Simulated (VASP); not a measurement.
An input for Quantum ESPRESSO's pw.x (written as the equivalent of a VASP run, and not itself run):

```
&CONTROL
  calculation = 'scf'
  pseudo_dir = './pseudo'
  outdir = './out'
  tprnfor = .true.
  tstress = .true.
/
&SYSTEM
  ibrav = 0
  nat = 2
  ntyp = 2
  ecutwfc = 86
  occupations = 'smearing'
  smearing = 'gaussian'
  degauss = 0.003675
  input_dft = 'pz'
/
&ELECTRONS
  conv_thr = 7.3e-09
  electron_maxstep = 100
/
ATOMIC_SPECIES
  Sr 87.620 Sr.upf
  Se 78.971 Se.upf
CELL_PARAMETERS angstrom
     0.0000000    3.0355086    3.0355086
     3.0355086    0.0000000    3.0355086
     3.0355086    3.0355086    0.0000000
ATOMIC_POSITIONS crystal
  Sr   0.0000000  0.0000000  0.0000000
  Se   0.5000000  0.5000000  0.5000000
K_POINTS automatic
  8 8 8 0 0 0
```

**Question.** Write the VASP files for the same calculation (LDA).

**Answer.** One answer among several that fit: 
**POSCAR**
```
SrSe
1
    0.0000000000     3.0355085592     3.0355085592
    3.0355085592     0.0000000000     3.0355085592
    3.0355085592     3.0355085592     0.0000000000
Sr Se
1 1
Direct
  0.0000000000   0.0000000000   0.0000000000
  0.5000000000   0.5000000000   0.5000000000
```

**INCAR**
```
SYSTEM = SrSe
PREC = Accurate; ENCUT = 520; LREAL = .False.
LASPH = .True.
EDIFF = 1E-7; NELM = 100; ALGO = Normal
LMAXMIX = 4
ISMEAR = 0; SIGMA = 0.05
ISIF = 2
LWAVE = .False.; LCHARG = .False.
```

KPOINTS:
```
Automatic mesh
0
Gamma
8 8 8
0 0 0
```

POTCAR, in this order: Sr_sv Se (LDA.64 set). Program: vasp_std.

What does not carry over: the potentials are each code's own (VASP's PAW set, PseudoDojo norm-conserving files in pw.x), so ENCUT and ecutwfc are chosen apart and not converted; conv_thr bounds pw.x's estimated SCF error, while EDIFF bounds the energy change between steps.

The compound is SrSe in the rock salt structure. This cell is one point of a volume scan, at 0.97 of the reference volume.
